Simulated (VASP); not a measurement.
All values below come from PBE GGA, VASP's PBE PAW potentials (set 64) (plane waves; VASP).

The input files of a VASP run:

**KPOINTS**
```
Automatic
0
Gamma
1 1 1
```

**POSCAR**
```
Mg27S26
1.0
  0.0000000000   8.5379150274   8.5379150274
  8.5379150274   0.0000000000   8.5379150274
  8.5379150274   8.5379150274   0.0000000000
Mg S
27 26
Cart
  0.0000000000   0.0000000000   0.0000000000
  2.8459688298   2.8459688298   0.0000000000
  5.6919461976   5.6919461976   0.0000000000
  2.8459688298   0.0000000000   2.8459688298
  5.6919376597   2.8459688298   2.8459688298
  8.5379150274   5.6919461976   2.8459688298
  5.6919461976   0.0000000000   5.6919461976
  8.5379150274   2.8459688298   5.6919461976
 11.3558453443  14.1824757966  14.2294428671
  0.0000000000   2.8459688298   2.8459688298
  2.8459688298   5.6919376597   2.8459688298
  5.6919461976   8.5379150274   2.8459688298
  2.8459688298   2.8459688298   5.6919376597
  5.6919376597   5.6919376597   5.6919376597
  8.5590975946   8.5089202680   5.7121639804
  5.6919461976   2.8459688298   8.5379150274
  8.5550676987   5.7289324455   8.5359342311
 11.3639136740   8.5145211402   8.5473067339
  0.0000000000   5.6919461976   5.6919461976
  2.8459688298   8.5379150274   5.6919461976
  5.6919461976  11.3838923951   5.6919461976
  2.8459688298   5.6919461976   8.5379150274
  5.6919376597   8.5379150274   8.5379150274
  8.5379150274  11.3838923951   8.5379150274
  5.6919461976   5.6919461976  11.3838923951
  8.5379150274   8.5379150274  11.3838923951
 11.3838923951  11.3838923951  11.3838923951
  4.2689575137   4.2689575137   4.2689575137
  7.1149263435   7.1149263435   4.2689575137
  9.9609037113   9.9609037113   4.2689575137
  7.1149263435   4.2689575137   7.1149263435
 12.8068725411   9.9609037113   7.1149263435
  9.9609037113   4.2689575137   9.9609037113
 12.8068725411   7.1149263435   9.9609037113
 15.6528499088   9.9609037113   9.9609037113
  4.2689575137   7.1149263435   7.1149263435
  7.1149263435   9.9608951734   7.1149263435
  9.9609037113  12.8068725411   7.1149263435
  7.1149263435   7.1149263435   9.9608951734
  9.9608951734   9.9608951734   9.9608951734
 12.8068725411  12.8068725411   9.9608951734
  9.9609037113   7.1149263435  12.8068725411
 12.8068725411   9.9608951734  12.8068725411
 15.6528499088  12.8068725411  12.8068725411
  4.2689575137   9.9609037113   9.9609037113
  7.1149263435  12.8068725411   9.9609037113
  9.9609037113  15.6528499088   9.9609037113
  7.1149263435   9.9609037113  12.8068725411
  9.9608951734  12.8068725411  12.8068725411
 12.8068725411  15.6528499088  12.8068725411
  9.9609037113   9.9609037113  15.6528499088
 12.8068725411  12.8068725411  15.6528499088
 15.6528499088  15.6528499088  15.6528499088
```

### INCAR
```
ENCUT=400
NELMIN=4
ALGO=Fast
LWAVE=F
LASPH=T   # aspherical one-centre terms
ISMEAR=0   # Gaussian
SYSTEM=Mg27S26
PREC=Normal
LREAL=Auto   # projection in real space or not
EDIFF=1E-5   # SCF stop (eV)
ISIF=2
EDIFFG=-0.03   # ionic stop
GGA=PE
LCHARG=F
NSW=60   # most ionic steps
ISYM=0
IBRION=2
SIGMA=0.05
NELM=100   # most electronic steps
```

POTCAR, in this order: Mg S (PBE.64 set). Program: vasp_gam.

What VASP printed:

File OSZICAR:
```
       N       E                     dE             d eps       ncg     rms          rms(c)
DAV:   1     0.130656098930E+04    0.13066E+04   -0.78244E+04   272   0.111E+03
DAV:   2    -0.634051624296E+02   -0.13700E+04   -0.13195E+04   348   0.212E+02
DAV:   3    -0.228328046096E+03   -0.16492E+03   -0.16409E+03   304   0.783E+01
DAV:   4    -0.233197560800E+03   -0.48695E+01   -0.48545E+01   312   0.163E+01
DAV:   5    -0.233311090728E+03   -0.11353E+00   -0.11340E+00   328   0.266E+00    0.216E+01
RMM:   6    -0.219112698510E+03    0.14198E+02   -0.32165E+01   264   0.887E+00    0.148E+01
RMM:   7    -0.218498726713E+03    0.61397E+00   -0.21030E+01   264   0.725E+00    0.114E+01
RMM:   8    -0.219426634786E+03   -0.92791E+00   -0.87274E+00   264   0.487E+00    0.964E+00
RMM:   9    -0.218484247685E+03    0.94239E+00   -0.23321E+00   266   0.259E+00    0.205E+00
RMM:  10    -0.218512491861E+03   -0.28244E-01   -0.66047E-01   266   0.144E+00    0.390E-01
RMM:  11    -0.218514975539E+03   -0.24837E-02   -0.30383E-02   264   0.451E-01    0.222E-01
RMM:  12    -0.218515554690E+03   -0.57915E-03   -0.71541E-03   269   0.186E-01    0.327E-01
RMM:  13    -0.218515194277E+03    0.36041E-03   -0.13635E-03   265   0.922E-02    0.818E-02
RMM:  14    -0.218515167547E+03    0.26730E-04   -0.12462E-03   265   0.705E-02    0.460E-02
RMM:  15    -0.218515168767E+03   -0.12201E-05   -0.13538E-04   264   0.296E-02    0.121E-02
RMM:  16    -0.218515169428E+03   -0.66054E-06   -0.26759E-05   175   0.138E-02
   1 F= -.21851517E+03 E0= -.21851517E+03  d E =-.218515E+03
       N       E                     dE             d eps       ncg     rms          rms(c)
DAV:   1    -0.218543902922E+03   -0.28734E-01   -0.45305E-01   320   0.133E+00    0.525E-01
RMM:   2    -0.218546006601E+03   -0.21037E-02   -0.25552E-02   265   0.392E-01    0.749E-02
RMM:   3    -0.218546170888E+03   -0.16429E-03   -0.36360E-03   265   0.159E-01    0.116E-01
RMM:   4    -0.218546107081E+03    0.63807E-04   -0.93694E-04   264   0.712E-02    0.409E-02
RMM:   5    -0.218546126643E+03   -0.19562E-04   -0.25073E-04   277   0.327E-02    0.230E-02
RMM:   6    -0.218546130276E+03   -0.36335E-05   -0.72913E-05   235   0.172E-02
   2 F= -.21854613E+03 E0= -.21854613E+03  d E =-.309608E-01
       N       E                     dE             d eps       ncg     rms          rms(c)
DAV:   1    -0.218569498899E+03   -0.23372E-01   -0.20107E+00   272   0.279E+00    0.110E+00
RMM:   2    -0.218578749166E+03   -0.92503E-02   -0.11254E-01   265   0.828E-01    0.160E-01
RMM:   3    -0.218579499996E+03   -0.75083E-03   -0.16127E-02   264   0.338E-01    0.250E-01
RMM:   4    -0.218579231763E+03    0.26823E-03   -0.43213E-03   264   0.153E-01    0.791E-02
RMM:   5    -0.218579324256E+03   -0.92494E-04   -0.11013E-03   281   0.693E-02    0.508E-02
RMM:   6    -0.218579336393E+03   -0.12137E-04   -0.30319E-04   266   0.359E-02    0.152E-02
RMM:   7    -0.218579337603E+03   -0.12095E-05   -0.77681E-05   242   0.194E-02
   3 F= -.21857934E+03 E0= -.21857934E+03  d E =-.641682E-01
       N       E                     dE             d eps       ncg     rms          rms(c)
DAV:   1    -0.218580343137E+03   -0.10067E-02   -0.16844E-01   312   0.808E-01    0.313E-01
RMM:   2    -0.218581119256E+03   -0.77612E-03   -0.94001E-03   265   0.242E-01    0.446E-02
RMM:   3    -0.218581186836E+03   -0.67580E-04   -0.13667E-03   264   0.992E-02    0.707E-02
RMM:   4    -0.218581164653E+03    0.22183E-04   -0.35463E-04   264   0.447E-02    0.226E-02
RMM:   5    -0.218581172206E+03   -0.75538E-05   -0.91942E-05   245   0.203E-02
   4 F= -.21858117E+03 E0= -.21858117E+03  d E =-.660028E-01
       N       E                     dE             d eps       ncg     rms          rms(c)
DAV:   1    -0.218603302513E+03   -0.22138E-01   -0.95551E-01   264   0.198E+00    0.712E-01
RMM:   2    -0.218607347375E+03   -0.40449E-02   -0.50357E-02   264   0.562E-01    0.110E-01
RMM:   3    -0.218607798102E+03   -0.45073E-03   -0.74230E-03   264   0.239E-01    0.201E-01
RMM:   4    -0.218607656180E+03    0.14192E-03   -0.19972E-03   265   0.105E-01    0.355E-02
RMM:   5    -0.218607690865E+03   -0.34685E-04   -0.46650E-04   271   0.463E-02    0.215E-02
RMM:   6    -0.218607692769E+03   -0.19043E-05   -0.20513E-04   266   0.275E-02    0.197E-02
RMM:   7    -0.218607690796E+03    0.19732E-05   -0.38417E-05   195   0.143E-02
   5 F= -.21860769E+03 E0= -.21860769E+03  d E =-.265186E-01
       N       E                     dE             d eps       ncg     rms          rms(c)
DAV:   1    -0.218613618884E+03   -0.59261E-02   -0.19246E+00   264   0.281E+00    0.101E+00
RMM:   2    -0.218621784196E+03   -0.81653E-02   -0.10197E-01   264   0.800E-01    0.157E-01
RMM:   3    -0.218622706101E+03   -0.92190E-03   -0.15118E-02   264   0.340E-01    0.291E-01
RMM:   4    -0.218622408360E+03    0.29774E-03   -0.39409E-03   264   0.150E-01    0.500E-02
RMM:   5    -0.218622490211E+03   -0.81850E-04   -0.10558E-03   270   0.672E-02    0.307E-02
RMM:   6    -0.218622487704E+03    0.25070E-05   -0.37259E-04   265   0.380E-02    0.259E-02
RMM:   7    -0.218622489886E+03   -0.21824E-05   -0.82045E-05   245   0.198E-02
   6 F= -.21862249E+03 E0= -.21862249E+03  d E =-.413177E-01
       N       E                     dE             d eps       ncg     rms          rms(c)
DAV:   1    -0.218625247684E+03   -0.27600E-02   -0.11297E+00   352   0.210E+00    0.747E-01
RMM:   2    -0.218629935051E+03   -0.46874E-02   -0.56120E-02   266   0.610E-01    0.843E-02
RMM:   3    -0.218630319031E+03   -0.38398E-03   -0.77715E-03   264   0.250E-01    0.178E-01
RMM:   4    -0.218630210491E+03    0.10854E-03   -0.15297E-03   264   0.106E-01    0.800E-02
RMM:   5    -0.218630228769E+03   -0.18278E-04   -0.45538E-04   265   0.496E-02    0.241E-02
RMM:   6    -0.218630238681E+03   -0.99121E-05   -0.12926E-04   266   0.264E-02    0.182E-02
RMM:   7    -0.218630237090E+03    0.15909E-05   -0.43988E-05   207   0.147E-02
   7 F= -.21863024E+03 E0= -.21863024E+03  d E =-.774720E-02
       N       E                     dE             d eps       ncg     rms          rms(c)
DAV:   1    -0.218630096595E+03    0.14209E-03   -0.11254E-01   328   0.663E-01    0.238E-01
RMM:   2    -0.218630587689E+03   -0.49109E-03   -0.57934E-03   266   0.192E-01    0.270E-02
RMM:   3    -0.218630630982E+03   -0.43293E-04   -0.79803E-04   264   0.794E-02    0.585E-02
RMM:   4    -0.218630619571E+03    0.11411E-04   -0.15291E-04   263   0.338E-02    0.262E-02
RMM:   5    -0.218630621560E+03   -0.19888E-05   -0.47362E-05   216   0.159E-02
   8 F= -.21863062E+03 E0= -.21863062E+03  d E =-.813167E-02
       N       E                     dE             d eps       ncg     rms          rms(c)
DAV:   1    -0.218631030598E+03   -0.41103E-03   -0.11019E-01   296   0.668E-01    0.227E-01
RMM:   2    -0.218631496646E+03   -0.46605E-03   -0.58363E-03   266   0.196E-01    0.294E-02
RMM:   3    -0.218631540928E+03   -0.44282E-04   -0.84005E-04   264   0.813E-02    0.610E-02
RMM:   4    -0.218631524578E+03    0.16349E-04   -0.16770E-04   264   0.347E-02    0.240E-02
RMM:   5    -0.218631526508E+03   -0.19293E-05   -0.50513E-05   224   0.162E-02
   9 F= -.21863153E+03 E0= -.21863153E+03  d E =-.904948E-03
```

OUTCAR:
```
------------------------ aborting loop because EDIFF is reached ----------------------------------------
  FORCE on cell =-STRESS in cart. coord.  units (eV):
  Direction    XX          YY          ZZ          XY          YZ          ZX
  --------------------------------------------------------------------------------------
  Total       -0.7367770     -0.7304566     -0.7273035     -0.0257390      0.0251997      0.0172300
  in kB       -0.9483337     -0.9401984     -0.9361399     -0.0331296      0.0324354      0.0221773
  external PRESSURE =      -0.9415573 kB  Pullay stress =       0.0000000 kB
  volume of cell :     1244.76
      direct lattice vectors                 reciprocal lattice vectors
     0.000000000  8.537915027  8.537915027    -0.058562307  0.058562307  0.058562307
     8.537915027  0.000000000  8.537915027     0.058562307 -0.058562307  0.058562307
     8.537915027  8.537915027  0.000000000     0.058562307  0.058562307 -0.058562307
 POSITION                                       TOTAL-FORCE (eV/Angst)
 -----------------------------------------------------------------------------------
      8.53822      8.53739     17.07497         0.001965     -0.001154     -0.000756
     11.38136      2.84790      8.53941        -0.002688      0.007889     -0.004571
     14.22547      5.69350      8.53533        -0.002936     -0.006148      0.003906
     11.38154      8.53508      2.85086         0.000262     -0.003015     -0.000545
      5.69089      2.84550      2.84674        -0.000925     -0.001079     -0.000150
      8.53704      5.69317      2.84705         0.002880     -0.002476      0.009542
     14.22165      8.53293      5.69599         0.005234      0.004130     -0.006112
      8.53454      2.84653      5.69472         0.007284      0.009465      0.001549
     11.29463      5.76743      5.77636         0.007459      0.015056      0.002961
      0.00283      2.84500      2.84702         0.001810      0.001841     -0.002782
     11.38333      5.69142     11.38281        -0.005501      0.004974     -0.010365
      5.69432      8.53618      2.84784        -0.002331     -0.007849     -0.003019
     11.38163     11.37834      5.69479         0.001874      0.001886     -0.000436
      5.69619      5.69284      5.69427         0.002165      0.000407      0.001871
      8.63191      8.44291      5.78547        -0.003298      0.001518     -0.001072
      5.69282      2.84654      8.53592         0.002138      0.000812      0.002063
      8.63025      5.78784      8.44776         0.000765     -0.012131     -0.001393
     11.29407      8.44634      8.45114        -0.002577      0.001164     -0.002584
      0.00062      5.69282      5.69264         0.002843      0.000916     -0.000483
      2.84572      8.53704      5.69275        -0.002163     -0.001090      0.001170
      5.69639     11.37956      5.69299        -0.006621      0.004333      0.006028
      2.84550      5.69280      8.53676        -0.002806      0.000525      0.000495
      5.69464      8.53700      8.53696         0.007092     -0.002741      0.000693
      8.53945     11.38035      8.53577        -0.001032     -0.002587      0.003615
      5.69202      5.69241     11.38387         0.004495      0.005697     -0.004675
      8.53627      8.53797     11.38380         0.003056     -0.006151     -0.009339
     11.38372     11.38075     11.38092        -0.011787      0.001159      0.003366
      4.26871      4.26843      4.27108        -0.004638      0.000492      0.005558
      7.14175      7.11884      4.29564        -0.003374     -0.000882     -0.001996
      9.95537      9.93361      4.29568         0.002556      0.003705     -0.000562
      7.14087      4.29556      7.12222         0.001797     -0.001491      0.001833
     12.78080      9.93485      7.12279         0.000368      0.000890      0.001900
      9.95557      4.29554      9.93643        -0.000389     -0.002949     -0.000257
     12.78236      7.11895      9.93736         0.001781     -0.003144      0.001987
     15.65406      9.96006      9.96046        -0.000046      0.001504     -0.000946
      4.26862      7.11507      7.11493         0.003332     -0.000914      0.000911
      7.14278      9.93322      7.11099        -0.004898     -0.003017     -0.000996
      9.96063     12.80741      7.11510         0.003042     -0.002095     -0.003514
      7.14002      7.11125      9.93630        -0.006206     -0.000639      0.005796
      9.96318      9.93422      9.93552         0.004872      0.000230      0.007545
     12.80594     12.80755      9.95961         0.002424     -0.000826     -0.000876
      9.96089      7.11532     12.80750        -0.001987     -0.001984     -0.001089
     12.80657      9.95935     12.80761         0.003081      0.000638     -0.000734
     15.65434     12.80725     12.80771        -0.000536     -0.000692     -0.000232
      4.26765      9.95961      9.96202        -0.002656     -0.005239     -0.003251
      7.11423     12.80628      9.95980        -0.000956      0.003844     -0.003737
      9.96041     15.65239      9.96021         0.001621      0.002558      0.001000
      7.11086      9.95871     12.80967         0.005916     -0.002041      0.001678
      9.96149     12.82649     12.82871        -0.000738     -0.003078     -0.000843
     12.77994     15.64403     12.83214        -0.001138     -0.007176      0.004097
      9.96073      9.96022     15.65271        -0.002267      0.002200      0.002811
     12.78371     12.82658     15.64847        -0.003536      0.004115     -0.003727
     15.65311     15.65242     15.65310        -0.004084      0.000637     -0.001335
 -----------------------------------------------------------------------------------
    total drift:                                0.007031      0.012533      0.003486
  FREE ENERGIE OF THE ION-ELECTRON SYSTEM (eV)
  ---------------------------------------------------
  free  energy   TOTEN  =      -218.6315265077 eV

  energy  without entropy=     -218.6315265077  energy(sigma->0) =     -218.63152651

 reached required accuracy - stopping structural energy minimisation
```
(Selected blocks of OUTCAR.)

**CONTCAR**
```
Mg27S26
   1.00000000000000
     0.0000000000000000    8.5379150274000004    8.5379150274000004
     8.5379150274000004    0.0000000000000000    8.5379150274000004
     8.5379150274000004    8.5379150274000004    0.0000000000000000
  Mg              S
    27    26
Direct
     0.9999008507520886    0.9999981631356798    0.0000380491392802
     0.0003486284910162    0.9998266356801691    0.3332106701151600
     0.0001969598490118    0.9995004356082159    0.6666521214643228
     0.0002573118386639    0.3336479795691851    0.9994108020868531
     0.0000791277272144    0.3333443746632055    0.3331986948014228
     0.0001863868967590    0.3332734471371410    0.6666241887507903
     0.0004252779304851    0.6667150765922047    0.9989905892826574
     0.0003932687326677    0.6665990740878615    0.3330051750143346
     0.0145911175142740    0.6619630755158751    0.6609163502850354
     0.3331716820846672    0.0002845366138283    0.0000474051643824
     0.3332718928307263    0.9999348607163276    0.3333332138722195
     0.3332018122521977    0.0003505829373590    0.6665947303083584
     0.3333073599349496    0.3336928870993081    0.9993760035638714
     0.3332735700810365    0.3336654007925483    0.3334985430567936
     0.3277420614312664    0.3498787577455820    0.6611306151772038
     0.3331986731039618    0.6665679682945905    0.0002012217448411
     0.3282624074787951    0.6611785810185618    0.3496365809709787
     0.3281486223517152    0.6616873051945812    0.6611261516563550
     0.6667226066005342    0.0000253498516114    0.0000469534510576
     0.6666774831355829    0.0000836617742340    0.3332201057789405
     0.6662136506888798    0.0005755618085810    0.6666124730021048
     0.6666773286881167    0.3331879495249941    0.0000896226487783
     0.6663997522059792    0.3334887600733787    0.3334934784109173
     0.6662438998713359    0.3335047861456503    0.6666747904644509
     0.6666886120849927    0.6666425739754813    0.0000325419493130
     0.6667611495189266    0.6665618054605514    0.3332451309962138
     0.6663195101821384    0.6666663074268719    0.6666469492859362
     0.2501078752090986    0.2501403274413084    0.2498303551079637
     0.2502207449916130    0.2529043639867849    0.5835707222447325
     0.2502904534531535    0.2528397210540065    0.9131796792751905
     0.2504661055127453    0.5837213101511818    0.2526498130602878
     0.2504613029351815    0.5837927936304139    0.9131540011609759
     0.2504359771222081    0.9133648207380586    0.2526777460203731
     0.2502918874233296    0.9136171883630280    0.5835123097047625
     0.2498534774809016    0.9167614541928657    0.9167143266529569
     0.5833611162231186    0.2499723741691549    0.2499883713088990
     0.5798506969887024    0.2530212093196997    0.5835743289892230
     0.5833905550434436    0.2499624587010053    0.9166729413039452
     0.5802077445122619    0.5835770725449756    0.2526945433942582
     0.5801509963936620    0.5835428297509907    0.5833906907832549
     0.5833524764156033    0.5831633009959444    0.9167270259020377
     0.5833939703211977    0.9166795959579713    0.2499855020950985
     0.5833034674516994    0.9167825766792504    0.5831814718393602
     0.5833170758560139    0.9167814981982834    0.9167266784014240
     0.9167325646756310    0.2500645950740608    0.2497827986921656
     0.9166079059536484    0.2499294613259225    0.5833222822537470
     0.9166285150636355    0.2499577668708404    0.9166512894377178
     0.9169403671134982    0.5833870230977453    0.2494697354104271
     0.9190602401449129    0.5834979512426426    0.5832374300396490
     0.9192072553677659    0.5837520959916638    0.9130937221933022
     0.9166284743641898    0.9166889060661368    0.2499580966213840
     0.9189214153030514    0.9138994948737880    0.5833871947591138
     0.9166413344217382    0.9167219111387003    0.9166427909051771
```

The supercell is sampled at Γ alone, which is coarse: total energies, pressure and levels can be off, energies of defects by several tenths of an eV.

The cell is a supercell with a defect, built from a database entry that may be metastable or hypothetical: vac_S. The run is not spin-polarised, so no state with unpaired spins was tried.
